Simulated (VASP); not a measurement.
# SrMg3 (Pm-3m) in VASP: further runs, part 2 of 2

VASP 6.6.1. The steps go on from the part before.

## Step 3: Single point, PBEsol

This run uses another cell than the first one, of 29.94 Å³/atom.

INCAR reads:

```
SYSTEM = SrMg3
PREC     = Accurate       ! precision mode
ENCUT    = 600            ! plane-wave cutoff, eV
EDIFF    = 1E-6           ! SCF threshold, eV
ISMEAR   = 1              ! smearing method
SIGMA    = 0.05           ! smearing width, eV
LREAL    = .False.        ! projectors in reciprocal space
LASPH    = .True.         ! aspherical terms in the spheres
NELM     = 120            ! most SCF steps
ALGO     = Normal         ! electronic algorithm
ISIF     = 2              ! what is computed and relaxed
LWAVE    = .False.        ! write WAVECAR
LCHARG   = .False.        ! write CHGCAR
GGA      = PS             ! functional
NBANDS   = 16             ! bands
GGA_COMPAT= .False.
```

KPOINTS reads:

```
regular mesh
0
Gamma
  4 4 4
  0 0 0
```

POSCAR reads:

```
SrMg3
1.0
    4.9293221518      0.0000000000      0.0000000000
    0.0000000000      4.9293221518      0.0000000000
    0.0000000000      0.0000000000      4.9293221518
Sr Mg
1 3
Direct
    0.0000000000      0.0000000000      0.0000000000
    0.0000000000      0.5000000000      0.5000000000
    0.5000000000      0.0000000000      0.5000000000
    0.5000000000      0.5000000000      0.0000000000
```

Potentials or basis: VASP PAW PBE potentials, release 64 (Sr_sv, Mg).

The run is started by

```sh
> cat potpaw_PBE.64/Sr_sv/POTCAR potpaw_PBE.64/Mg/POTCAR > POTCAR
> mpirun -np 1 vasp_std > vasp.out
```

OUTCAR:

```text
SYSTEM = SrMg3
   PREC = Accurate
   ENCUT = 600
   EDIFF = 1E-6
   ISMEAR = 1
   LREAL = .False.
   LASPH = .True.
   NELM = 120
   ISIF = 2
   GGA = PS

 ion  position               nearest neighbor table
   1  0.000  0.000  0.000-   2 3.49   3 3.49   4 3.49   2 3.49   3 3.49   2 3.49   4 3.49   2 3.49
                             3 3.49   4 3.49   3 3.49   4 3.49
   2  0.000  0.500  0.500-   1 3.49   3 3.49   4 3.49   1 3.49   4 3.49   1 3.49   3 3.49   1 3.49
                             3 3.49   4 3.49   4 3.49   3 3.49
   3  0.500  0.000  0.500-   1 3.49   2 3.49   4 3.49   1 3.49   4 3.49   2 3.49   4 3.49   4 3.49
                             1 3.49   2 3.49   1 3.49   2 3.49
   4  0.500  0.500  0.000-   1 3.49   2 3.49   3 3.49   2 3.49   3 3.49   1 3.49   3 3.49   3 3.49
                             1 3.49   2 3.49   2 3.49   1 3.49

  LATTYP: Found a simple cubic cell.
 ALAT       =     4.9293221518

  Lattice vectors:

 A1 = (   4.9293221518,   0.0000000000,   0.0000000000)
 A2 = (   0.0000000000,   4.9293221518,   0.0000000000)
 A3 = (   0.0000000000,   0.0000000000,   4.9293221518)

Analysis of symmetry for initial positions (statically):
=====================================================================
 Subroutine PRICEL returns:
 Original cell was already a primitive cell.

 Routine SETGRP: Setting up the symmetry group for a
 simple cubic supercell.

 Subroutine GETGRP returns: Found 48 space group operations
 (whereof 48 operations were pure point group operations)
 out of a pool of 48 trial point group operations.

The static configuration has the point symmetry O_h .

Analysis of symmetry for dynamics (positions and initial velocities):
=====================================================================
 Subroutine PRICEL returns:
 Original cell was already a primitive cell.

 Routine SETGRP: Setting up the symmetry group for a
 simple cubic supercell.

 Subroutine GETGRP returns: Found 48 space group operations
 (whereof 48 operations were pure point group operations)
[... 113 lines left out ...]
  Fermi-wavevector in a.u.,A,eV,Ry     =   0.836876  1.581466  9.528989  0.700361
  Thomas-Fermi vector in A             =   1.950673
   LORBIT       =      0    0 simple, 1 ext, 2 COOP (PROOUT), +10 PAW based schemes
   GGA     = PS    functional components
   LHFCALC =     F    Hartree Fock is set to
   AEXX    =    0.0000 exact exchange contribution
   IVDW    =     0    specifies the selected vdW correction
   LEPSILON=     F    determine dielectric tensor
   LRPA    =     F    only Hartree local field effects (RPA)
 non-spin polarized calculation
 Methfessel and Paxton  Order N= 1 SIGMA  =   0.05
  energy-cutoff  :      600.00
  volume of cell :      119.77
 maximum number of plane-waves:      4032
 NGX is ok and might be reduce to    40
   NGX = 19   NGY = 19   NGZ = 19

 number of electron      16.0000000 magnetization

 Free energy of the ion-electron system (eV)
  ---------------------------------------------------
  ext. energy  EPLUGINS =         0.00000000
  ---------------------------------------------------
  free energy    TOTEN  =        -6.93502379 eV

  energy without entropy =       -6.93368719  energy(sigma->0) =       -6.93457826

 E-fermi :   2.0534     XC(G=0):  -8.2176

 val. band max:        2.0315042089   @ k =   0.5000   0.2500   0.2500
 cond. band min:       2.1872860762   @ k =   0.5000   0.5000   0.2500
 fundamental gap:      0.1557818673
 Fermi energy:         2.0533562267

 k-point     1 :       0.0000    0.0000    0.0000
  band No.  band energies     occupation
      1     -33.4635      2.00000
      2     -15.5393      2.00000
      3     -15.5393      2.00000
      4     -15.5393      2.00000
      5      -3.6100      2.00000
      6       1.4248      2.00000
[... 167 lines left out ...]
      3     -15.5650      2.00000
      4     -15.5650      2.00000
      5       0.0407      2.00000
      6       0.0407      2.00000
[... 8 lines left out ...]
     15       7.8805      0.00000
     16       7.8805      0.00000

------------------------ aborting loop because EDIFF is reached ----------------------------------------

  FORCE on cell =-STRESS in cart. coord.  units (eV):
  Direction    XX          YY          ZZ          XY          YZ          ZX
  --------------------------------------------------------------------------------------
  -------------------------------------------------------------------------------------
  Total       -0.3757339     -0.3757339     -0.3757339      0.0000000     -0.0000000     -0.0000000
  in kB       -5.0260797     -5.0260797     -5.0260797      0.0000000     -0.0000000     -0.0000000
  external PRESSURE =      -5.0260797 kB  Pullay stress =       0.0000000 kB

 VOLUME and BASIS-vectors are now :
 -----------------------------------------------------------------------------
  energy-cutoff  :      600.00
  volume of cell :      119.77
      direct lattice vectors                 reciprocal lattice vectors
     4.929322152  0.000000000  0.000000000     0.202867650  0.000000000  0.000000000
     0.000000000  4.929322152  0.000000000     0.000000000  0.202867650  0.000000000
     0.000000000  0.000000000  4.929322152     0.000000000  0.000000000  0.202867650

 POSITION                                       TOTAL-FORCE (eV/Angst)
 -----------------------------------------------------------------------------------
      0.00000      0.00000      0.00000         0.000000      0.000000      0.000000
      0.00000      2.46466      2.46466         0.000000      0.000000      0.000000
      2.46466      0.00000      2.46466         0.000000      0.000000      0.000000
      2.46466      2.46466      0.00000         0.000000      0.000000      0.000000
 -----------------------------------------------------------------------------------
    total drift:                               -0.000000      0.000000      0.000000

  FREE ENERGIE OF THE ION-ELECTRON SYSTEM (eV)
  ---------------------------------------------------
  free  energy   TOTEN  =        -6.9350237923 eV

  energy  without entropy=       -6.9336871877  energy(sigma->0) =       -6.93457826
```

OSZICAR:

```text
N       E                     dE             d eps       ncg     rms          rms(c)
DAV:   1     0.521722817822E+02    0.52172E+02   -0.65834E+03   320   0.908E+02
DAV:   2    -0.405695389299E+01   -0.56229E+02   -0.53599E+02   408   0.150E+02
DAV:   3    -0.703337626448E+01   -0.29764E+01   -0.29568E+01   512   0.269E+01
DAV:   4    -0.710932923875E+01   -0.75953E-01   -0.75913E-01   400   0.436E+00
DAV:   5    -0.711116576479E+01   -0.18365E-02   -0.18364E-02   496   0.547E-01    0.216E+01
DAV:   6    -0.697873339137E+01    0.13243E+00   -0.12647E-01   432   0.170E+00    0.109E+01
DAV:   7    -0.693677649239E+01    0.41957E-01   -0.12245E-01   448   0.172E+00    0.853E-01
DAV:   8    -0.693506832684E+01    0.17082E-02   -0.12751E-02   368   0.615E-01    0.415E-01
DAV:   9    -0.693500311534E+01    0.65212E-04   -0.78972E-04   496   0.146E-01    0.505E-02
DAV:  10    -0.693502486076E+01   -0.21745E-04   -0.46544E-05   408   0.367E-02    0.236E-02
DAV:  11    -0.693502428299E+01    0.57777E-06   -0.13038E-05   520   0.148E-02    0.693E-03
DAV:  12    -0.693502379230E+01    0.49069E-06   -0.62481E-07   312   0.438E-03
   1 F= -.69350238E+01 E0= -.69345783E+01  d E =-.133660E-02
```

stdout:

```text
POSCAR found type information on POSCAR SrMg
 POSCAR found :  2 types and       4 ions
 scaLAPACK will be used
 -----------------------------------------------------------------------------
|                                                                             |
|                                                                             |
|     You enforced a specific xc type in the INCAR file but a different       |
|     I HOPE YOU KNOW WHAT YOU ARE DOING!                                     |
|                                                                             |
 -----------------------------------------------------------------------------

 LDA part: xc-table for (Slater+PW92), standard interpolation
 POSCAR, INCAR and KPOINTS ok, starting setup
 FFT: planning ... GRIDC
 FFT: planning ... GRID_SOFT
 FFT: planning ... GRID
 WAVECAR not read
 entering main loop
```

Run time: 22 s. Hardware: 1 thread of Intel Xeon 8481C, shared host; peak memory 0.25 GiB.

What came out:

```yaml
Free_energy: -6.9350 eV
Pressure: -0.5 GPa
Band_gap_on_the_k_mesh: zero (bands 8 and 9 overlap by 0.89 eV)
```

Levels at points of the mesh, in eV from the Fermi level:
```tsv
k point	band 5	band 6	band 7	band 8	band 9	band 10	band 11	band 12
(0.00, 0.00, 0.00)	-5.66	-0.63	-0.63	0.36	0.36	0.36	2.20	2.81
(0.50, 0.00, 0.00)	-4.15	-3.88	0.23	0.29	0.29	1.87	2.29	2.29
(0.50, 0.50, 0.00)	-3.24	-2.44	-2.44	-1.89	1.13	1.13	2.51	2.69
(0.50, 0.50, 0.50)	-2.01	-2.01	-2.01	-1.44	-0.54	-0.54	-0.54	1.58
```

Caveat: the PAW data sets were made with another functional, which shifts forces and pressure a little.

The gap in the log of VASP goes by the Fermi energy; the results here count the filled bands.